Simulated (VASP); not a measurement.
Level of theory: r2SCAN meta-GGA, VASP's PBE PAW potentials (set 64) (plane waves; VASP 6.6.1).

VASP input:

KPOINTS:
```
Automatic mesh
0
Gamma
5 5 5
0 0 0
```

POSCAR:
```
K2S
1
   -0.0000000000     3.6851217583     3.6851217583
    3.6851217583    -0.0000000000     3.6851217583
    3.6851217583     3.6851217583    -0.0000000000
K S
2 1
Direct
  0.2500000000   0.2500000000   0.2500000000
  0.7500000000   0.7500000000   0.7500000000
  1.0000000000   0.0000000000   0.0000000000
```

**INCAR**
```
! general
SYSTEM   =  K2S
PREC     =  Accurate
ENCUT    =  520
LREAL    =  F
LASPH    =  T

! electronic loop
EDIFF    =  1E-6
NELM     =  100
ALGO     =  Normal
LMIXTAU  =  T

! smearing
ISMEAR   =  0
SIGMA    =  0.05

! functional
METAGGA  =  R2SCAN

! ions
IBRION   =  2
NSW      =  60
ISIF     =  3
EDIFFG   =  -0.02

! output
LWAVE    =  F
LCHARG   =  F
```

POTCAR, in this order: K_sv S (PBE.64 set). Program: vasp_std.

Output

File OSZICAR:
```
       N       E                     dE             d eps       ncg     rms          rms(c)
DAV:   1     0.141572580296E+03    0.14157E+03   -0.11629E+04   320   0.134E+03
DAV:   2    -0.175749991593E+02   -0.15915E+03   -0.15582E+03   360   0.359E+02
DAV:   3    -0.305945748502E+02   -0.13020E+02   -0.12988E+02   616   0.784E+01
DAV:   4    -0.309317220838E+02   -0.33715E+00   -0.33701E+00   456   0.121E+01
DAV:   5    -0.309494462187E+02   -0.17724E-01   -0.17724E-01   536   0.173E+00    0.549E+00
DAV:   6    -0.252226000861E+02    0.57268E+01   -0.47985E+00   496   0.192E+01    0.410E+00
DAV:   7    -0.232524234476E+02    0.19702E+01   -0.12406E+00   400   0.855E+00    0.298E+00
DAV:   8    -0.236550240997E+02   -0.40260E+00   -0.71877E-01   360   0.693E+00    0.241E+00
DAV:   9    -0.235524719406E+02    0.10255E+00   -0.55741E-01   344   0.655E+00    0.918E-01
DAV:  10    -0.237839116503E+02   -0.23144E+00   -0.21872E-01   320   0.461E+00    0.914E-01
DAV:  11    -0.237824127776E+02    0.14989E-02   -0.88467E-02   320   0.239E+00    0.499E-01
DAV:  12    -0.237597961864E+02    0.22617E-01   -0.38472E-02   320   0.236E+00    0.180E-01
DAV:  13    -0.238086132871E+02   -0.48817E-01   -0.39258E-02   320   0.207E+00    0.147E-01
DAV:  14    -0.238037858340E+02    0.48275E-02   -0.13127E-02   336   0.100E+00    0.101E-01
DAV:  15    -0.238091848305E+02   -0.53990E-02   -0.51123E-03   360   0.505E-01    0.725E-02
DAV:  16    -0.238095994830E+02   -0.41465E-03   -0.36674E-03   328   0.604E-01    0.102E-01
DAV:  17    -0.238105982426E+02   -0.99876E-03   -0.63182E-04   336   0.306E-01    0.580E-02
DAV:  18    -0.238110962633E+02   -0.49802E-03   -0.26047E-04   448   0.172E-01    0.373E-02
DAV:  19    -0.238110918200E+02    0.44433E-05   -0.34823E-06   496   0.133E-02    0.360E-02
DAV:  20    -0.238110778516E+02    0.13968E-04   -0.33623E-05   368   0.683E-02    0.261E-02
DAV:  21    -0.238110696021E+02    0.82495E-05   -0.73583E-07   336   0.964E-03    0.252E-02
DAV:  22    -0.238111029513E+02   -0.33349E-04   -0.14946E-05   352   0.356E-02    0.256E-02
DAV:  23    -0.238111111598E+02   -0.82084E-05   -0.44417E-06   280   0.195E-02    0.378E-02
DAV:  24    -0.238111444911E+02   -0.33331E-04   -0.24704E-05   344   0.415E-02    0.158E-02
DAV:  25    -0.238111587527E+02   -0.14262E-04   -0.20507E-05   336   0.372E-02    0.725E-03
DAV:  26    -0.238111609439E+02   -0.21912E-05   -0.28284E-06   256   0.165E-02    0.755E-03
DAV:  27    -0.238111613998E+02   -0.45591E-06   -0.16601E-06   272   0.150E-02
   1 F= -.23811161E+02 E0= -.23811161E+02  d E =-.238112E+02
       N       E                     dE             d eps       ncg     rms          rms(c)
DAV:   1    -0.238246670358E+02   -0.13506E-01   -0.36182E-01   336   0.625E+00    0.699E-01
DAV:   2    -0.238152480246E+02    0.94190E-02   -0.31099E-02   480   0.160E+00    0.336E-01
DAV:   3    -0.238123780999E+02    0.28699E-02   -0.11738E-02   568   0.891E-01    0.169E-01
DAV:   4    -0.238120292127E+02    0.34889E-03   -0.95596E-04   336   0.311E-01    0.965E-02
DAV:   5    -0.238121757278E+02   -0.14652E-03   -0.89687E-04   344   0.349E-01    0.365E-02
DAV:   6    -0.238096117548E+02    0.25640E-02   -0.22408E-03   320   0.481E-01    0.146E-02
DAV:   7    -0.238124569973E+02   -0.28452E-02   -0.15587E-03   320   0.398E-01    0.115E-02
DAV:   8    -0.238124322217E+02    0.24776E-04   -0.64767E-05   520   0.482E-02    0.125E-02
DAV:   9    -0.238124566566E+02   -0.24435E-04   -0.44668E-06   312   0.219E-02    0.755E-03
DAV:  10    -0.238124803427E+02   -0.23686E-04   -0.12010E-05   336   0.464E-02    0.322E-03
DAV:  11    -0.238124828639E+02   -0.25212E-05   -0.19974E-06   256   0.155E-02    0.147E-03
DAV:  12    -0.238124825422E+02    0.32165E-06   -0.98569E-07   304   0.954E-03
   2 F= -.23812483E+02 E0= -.23812483E+02  d E =-.132114E-02
       N       E                     dE             d eps       ncg     rms          rms(c)
DAV:   1    -0.238175398280E+02   -0.50570E-02   -0.14465E-01   336   0.394E+00    0.441E-01
DAV:   2    -0.238137703398E+02    0.37695E-02   -0.12449E-02   472   0.101E+00    0.212E-01
DAV:   3    -0.238126318631E+02    0.11385E-02   -0.46941E-03   560   0.563E-01    0.106E-01
DAV:   4    -0.238125484307E+02    0.83432E-04   -0.37857E-04   320   0.196E-01    0.602E-02
DAV:   5    -0.238125404998E+02    0.79310E-05   -0.34581E-04   344   0.218E-01    0.234E-02
DAV:   6    -0.238122991679E+02    0.24133E-03   -0.59912E-04   328   0.266E-01    0.927E-03
DAV:   7    -0.238126525788E+02   -0.35341E-03   -0.30050E-04   320   0.202E-01    0.731E-03
DAV:   8    -0.238126324918E+02    0.20087E-04   -0.24583E-05   528   0.329E-02    0.768E-03
DAV:   9    -0.238126464660E+02   -0.13974E-04   -0.36088E-06   248   0.188E-02    0.398E-03
DAV:  10    -0.238126552429E+02   -0.87770E-05   -0.53851E-06   312   0.328E-02    0.171E-03
DAV:  11    -0.238126563124E+02   -0.10694E-05   -0.66790E-07   256   0.925E-03    0.822E-04
DAV:  12    -0.238126563774E+02   -0.65059E-07   -0.26502E-07   248   0.490E-03
   3 F= -.23812656E+02 E0= -.23812656E+02  d E =-.149498E-02
```

OUTCAR:
```
------------------------ aborting loop because EDIFF is reached ----------------------------------------
  FORCE on cell =-STRESS in cart. coord.  units (eV):
  Direction    XX          YY          ZZ          XY          YZ          ZX
  --------------------------------------------------------------------------------------
  Total       -0.0136184     -0.0136184     -0.0136184      0.0000000     -0.0000000     -0.0000000
  in kB       -0.2145217     -0.2145217     -0.2145217      0.0000000     -0.0000000     -0.0000000
  external PRESSURE =      -0.2145217 kB  Pullay stress =       0.0000000 kB
  volume of cell :      101.71
      direct lattice vectors                 reciprocal lattice vectors
     0.000000000  3.704917637  3.704917637    -0.134955767  0.134955767  0.134955767
     3.704917637  0.000000000  3.704917637     0.134955767 -0.134955767  0.134955767
     3.704917637  3.704917637 -0.000000000     0.134955767  0.134955767 -0.134955767
 POSITION                                       TOTAL-FORCE (eV/Angst)
 -----------------------------------------------------------------------------------
      1.85246      1.85246      1.85246        -0.000000     -0.000000     -0.000000
      5.55738      5.55738      5.55738         0.000000     -0.000000      0.000000
      0.00000      0.00000      0.00000         0.000000      0.000000     -0.000000
 -----------------------------------------------------------------------------------
    total drift:                               -0.000000     -0.000000      0.000000
  FREE ENERGIE OF THE ION-ELECTRON SYSTEM (eV)
  ---------------------------------------------------
  free  energy   TOTEN  =       -23.8126563774 eV

  energy  without entropy=      -23.8126563774  energy(sigma->0) =      -23.81265638

 reached required accuracy - stopping structural energy minimisation
```
(Selected blocks of OUTCAR.)

**CONTCAR**
```
K2S
   1.00000000000000
     0.0000000000000000    3.7049176367660026    3.7049176367660026
     3.7049176367660026    0.0000000000000000    3.7049176367660026
     3.7049176367660026    3.7049176367660026   -0.0000000000000000
  K               S
     2     1
Direct
     0.2500000000000000    0.2500000000000000    0.2500000000000000
     0.7500000000000000    0.7500000000000000    0.7500000000000000
     0.0000000000000000    0.0000000000000000    0.0000000000000000
```

The compound is K2S in the antifluorite structure. This run relaxes it. Symmetry was kept, so distortions that lower it aren't found.
